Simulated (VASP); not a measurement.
# PbSe in VASP: further runs

One slab, PbSe, is run at these levels: LDA; tasks: single point.

All numbers are computed with VASP 6.6.1; they aren't measurements. Logs are shortened: lines on timing, memory, paths and dates and some standing lists are left out, and cuts for length are marked.

**1. The slab as given**

The cell holds a slab with vacuum, 4 atoms: a = 4.278 Å, b = 4.278 Å, c = 29.920 Å, α = 90.00°, β = 90.00°, γ = 90.00°.

The cell was built by a generator and needn't be a form met in nature.

**2. Single point, LDA**

Input file INCAR:

```
SYSTEM = PbSe
PREC = Accurate
ENCUT = 520
EDIFF = 1E-6
ISMEAR = 0
SIGMA = 0.02
LREAL = .FALSE.
LASPH = .TRUE.
NELM = 60
ALGO = Normal
ISIF = 2
LWAVE = .FALSE.
LCHARG = .FALSE.
LDIPOL = .TRUE.
IDIPOL = 3
DIPOL = 0.5 0.5 0.268
GGA = CA
NBANDS = 28
```

Input file KPOINTS:

```
regular mesh
0
G
  6 6 1
  0 0 0
```

Input file POSCAR:

```
PbSe
1.0
    3.0251115445      3.0251115445      0.0000000000
   -3.0251115445      3.0251115445      0.0000000000
    0.0000000000      0.0000000000     29.9200163200
Pb Se
2 2
Direct
    0.0000000000      0.0000000000      0.2226888621
    0.5000000000      0.5000000000      0.3140755510
    0.5000000000      0.5000000000      0.2214199345
    0.0000000000      0.0000000000      0.3153444786
```

Potentials or basis: VASP PAW LDA potentials, release 64 (Pb_d, Se).

On the command line:

```
cat potpaw_LDA.64/Pb_d/POTCAR potpaw_LDA.64/Se/POTCAR > POTCAR
mpirun -np 1 vasp_std > vasp.out
```

OUTCAR:

```text
SYSTEM = PbSe
   PREC = Accurate
   ENCUT = 520
   EDIFF = 1E-6
   ISMEAR = 0
   LREAL = .FALSE.
   LASPH = .TRUE.
   NELM = 60
   ISIF = 2
   GGA = CA

 ion  position               nearest neighbor table
   1  0.000  0.000  0.223-   4 2.77   3 3.03   3 3.03   3 3.03   3 3.03   2 4.08   2 4.08   2 4.08
                             2 4.08
   2  0.500  0.500  0.314-   3 2.77   4 3.03   4 3.03   4 3.03   4 3.03   1 4.08   1 4.08   1 4.08
                             1 4.08
   3  0.500  0.500  0.221-   2 2.77   1 3.03   1 3.03   1 3.03   1 3.03
   4  0.000  0.000  0.315-   1 2.77   2 3.03   2 3.03   2 3.03   2 3.03

  LATTYP: Found a simple tetragonal cell.
 ALAT       =     4.2781537739
 C/A-ratio  =     6.9936748189

  Lattice vectors:

 A1 = (   3.0251115445,   3.0251115445,   0.0000000000)
 A2 = (  -3.0251115445,   3.0251115445,   0.0000000000)
 A3 = (   0.0000000000,   0.0000000000,  29.9200163200)

Analysis of symmetry for initial positions (statically):
=====================================================================
 Subroutine PRICEL returns:
 Original cell was already a primitive cell.

 Routine SETGRP: Setting up the symmetry group for a
 simple tetragonal supercell.

 Subroutine GETGRP returns: Found 16 space group operations
 (whereof  8 operations were pure point group operations)
 out of a pool of 16 trial point group operations.

The static configuration has the point symmetry C_4v.
 The point group associated with its full space group is D_4h.

Analysis of symmetry for dynamics (positions and initial velocities):
=====================================================================
 Subroutine PRICEL returns:
 Original cell was already a primitive cell.

 Routine SETGRP: Setting up the symmetry group for a
 simple tetragonal supercell.

 Subroutine GETGRP returns: Found 16 space group operations
 (whereof  8 operations were pure point group operations)
 out of a pool of 16 trial point group operations.

The dynamic configuration has the point symmetry C_4v.
 The point group associated with its full space group is D_4h.

 Subroutine INISYM returns: Found 16 space group operations
 (whereof  8 operations are pure point group operations),
 and found     1 'primitive' translations

----------------------------------------------------------------------------------------

[... 87 lines left out ...]
   ISIF   =      2    stress and relaxation
   ISYM   =      2    0-nonsym 1-usesym 2-fastsym
   POTIM  = 0.5000    time-step for ionic-motion
   TEBEG  =    0.0;   TEEND  =   0.0 temperature during run
   PSTRESS=    0.0 pullay stress
   NELECT =      40.0000    total number of electrons
   NUPDOWN=      -1.0000    fix difference up-down
   EMIN   =  10.00;   EMAX   =-10.00  energy-range for DOS
   EFERMI =   0.00;   METHOD = LEGACY
   ISMEAR =     0;   SIGMA  =   0.02  broadening in eV -4-tet -1-fermi 0-gaus
   EFERMI_NEDOS =   21; number of points for ismear=-14 and -15
   IALGO  =     38    algorithm
   IMIX   =      4    mixing-type and parameters
     AMIX     =   0.40;   BMIX     =  1.00
     AMIX_MAG =   1.60;   BMIX_MAG =  1.00
  volume/ion in A,a.u.               =     136.90       923.87
  Fermi-wavevector in a.u.,A,eV,Ry     =   0.684337  1.293209  6.371840  0.468317
  Thomas-Fermi vector in A             =   1.763961
   LORBIT       =      0    0 simple, 1 ext, 2 COOP (PROOUT), +10 PAW based schemes
   GGA     = CA    functional components
   LHFCALC =     F    Hartree Fock is set to
   AEXX    =    0.0000 exact exchange contribution
   IVDW    =     0    specifies the selected vdW correction
   LEPSILON=     F    determine dielectric tensor
   LRPA    =     F    only Hartree local field effects (RPA)
 non-spin polarized calculation
 Gauss-broadening in eV      SIGMA  =   0.02
  energy-cutoff  :      520.00
  volume of cell :      547.61
 maximum number of plane-waves:     14800
 NGX is ok and might be reduce to    32
   NGX = 15   NGY = 15   NGZ =111

 dipolmoment           0.000000      0.000000     -0.000020 electrons x Angstroem

 number of electron      40.0000008 magnetization

 dipolmoment           0.000000      0.000000      0.000006 electrons x Angstroem

 Free energy of the ion-electron system (eV)
  ---------------------------------------------------
  ext. energy  EPLUGINS =         0.00000000
  ---------------------------------------------------
  free energy    TOTEN  =       -18.31479847 eV

  energy without entropy =      -18.31479847  energy(sigma->0) =      -18.31479847

 E-fermi :  -2.7320     XC(G=0):  -2.4126

 val. band max:       -2.8919997186   @ k =   0.5000   0.0000   0.0000
 cond. band min:      -1.2911904809   @ k =   0.5000   0.0000   0.0000
 fundamental gap:      1.6008092377
 Fermi energy:        -2.7319520956

 k-point     1 :       0.0000    0.0000    0.0000
  band No.  band energies     occupation
      1     -19.2980      2.00000
      2     -19.1510      2.00000
      3     -19.1449      2.00000
      4     -19.1278      2.00000
      5     -19.1248      2.00000
      6     -19.1248      2.00000
[... 299 lines left out ...]
     27       3.8134      0.00000
     28       3.8134      0.00000

------------------------ aborting loop because EDIFF is reached ----------------------------------------

 vacuum level on the upper side and lower side of the slab       (xc-potential included)        -0.006        -0.006

  FORCE on cell =-STRESS in cart. coord.  units (eV):
  Direction    XX          YY          ZZ          XY          YZ          ZX
  --------------------------------------------------------------------------------------
  -------------------------------------------------------------------------------------
  Total        0.0780082      0.0780082      0.0817753      0.0000000      0.0000000      0.0000000
  in kB        0.2282317      0.2282317      0.2392535      0.0000000      0.0000000      0.0000000
  external PRESSURE =       0.2319056 kB  Pullay stress =       0.0000000 kB

 VOLUME and BASIS-vectors are now :
 -----------------------------------------------------------------------------
  energy-cutoff  :      520.00
  volume of cell :      547.61
      direct lattice vectors                 reciprocal lattice vectors
     3.025111545  3.025111545  0.000000000     0.165283162  0.165283162  0.000000000
    -3.025111545  3.025111545  0.000000000    -0.165283162  0.165283162  0.000000000
     0.000000000  0.000000000 29.920016320     0.000000000  0.000000000  0.033422442

 POSITION                                       TOTAL-FORCE (eV/Angst)
 -----------------------------------------------------------------------------------
      0.00000      0.00000      6.66285        -0.000000     -0.000000     -0.025860
      0.00000      3.02511      9.39715         0.000000      0.000000      0.025860
      0.00000      3.02511      6.62489         0.000000      0.000000     -0.015337
      0.00000      0.00000      9.43511        -0.000000     -0.000000      0.015337
 -----------------------------------------------------------------------------------
    total drift:                                0.000000     -0.000000      0.000110

  FREE ENERGIE OF THE ION-ELECTRON SYSTEM (eV)
  ---------------------------------------------------
  free  energy   TOTEN  =       -18.3147984653 eV

  energy  without entropy=      -18.3147984653  energy(sigma->0) =      -18.31479847

 vacuum level on the upper side and lower side of the slab         1.923         1.923
```

Wall time 2 min (1 thread of Intel Xeon Platinum 8488C (Sapphire Rapids), shared host); peak memory 0.46 GiB.

What came out:

```
Free energy            : -18.3148 eV
Largest force          : 0.026 eV/Å
Band gap on the k mesh : 1.60 eV, direct
```

Forces in eV/Å, atoms in the order of the input:
```
Pb   0.000  0.000 -0.026
Pb   0.000  0.000  0.026
Se   0.000  0.000 -0.015
Se   0.000  0.000  0.015
```

Caveat: spin-orbit coupling is left out, which as a rule narrows the gap of such compounds by several tenths of an eV.

**3. Single point, LDA**

Input file INCAR:

```
  PREC = Accurate
  ENCUT = 520
  EDIFF = 1E-6
  ISMEAR = 0
  SIGMA = 0.02
  LREAL = F
  LASPH = T
  NELM = 100
  ALGO = Normal
  ISIF = 2
  LWAVE = F
  LCHARG = T
  LDIPOL = T
  IDIPOL = 3
  DIPOL = 0.5 0.5 0.268
  GGA = CA
  LELF = T
  LVHAR = T
  LVACPOTAV = T
  NBANDS = 28
```

Input file KPOINTS:

```
Automatic mesh
0
Gamma
  6 6 1
```

POSCAR is that of step 2.

Potentials or basis: VASP PAW LDA potentials, release 64 (Pb_d, Se).

On the command line:

```
cat potpaw_LDA.64/Pb_d/POTCAR potpaw_LDA.64/Se/POTCAR > POTCAR
mpirun -np 1 vasp_std > vasp.out
```

Wall time 2.1 min (1 thread of Intel Xeon Platinum 8488C (Sapphire Rapids), shared host); peak memory 0.46 GiB.

Results (log left out):

* Free energy: -18.3148 eV
* Largest force: 0.026 eV/Å
* Band gap on the k mesh: 1.60 eV, direct
* Ionisation potential of the upper face: 4.82 eV

Forces on the atoms (eV/Å):
```
Pb   0.000  0.000 -0.026
Pb   0.000  0.000  0.026
Se   0.000  0.000 -0.015
Se   0.000  0.000  0.015
```

Levels at points of the mesh, in eV from the valence-band top:
```tsv
k point	band 17	band 18	band 19	band 20	band 21	band 22	band 23	band 24
(0.00, 0.00, 0.00)	-2.63	-1.53	-1.53	-0.45	1.97	4.30	4.44	4.85
(0.50, 0.00, 0.00)	-0.97	-0.97	0.00	0.00	1.60	1.60	2.49	2.49
(0.50, 0.50, 0.00)	-3.08	-3.08	-1.49	-1.49	3.76	3.76	5.08	5.08
```

Caveat: spin-orbit coupling is left out, which as a rule narrows the gap of such compounds by several tenths of an eV.
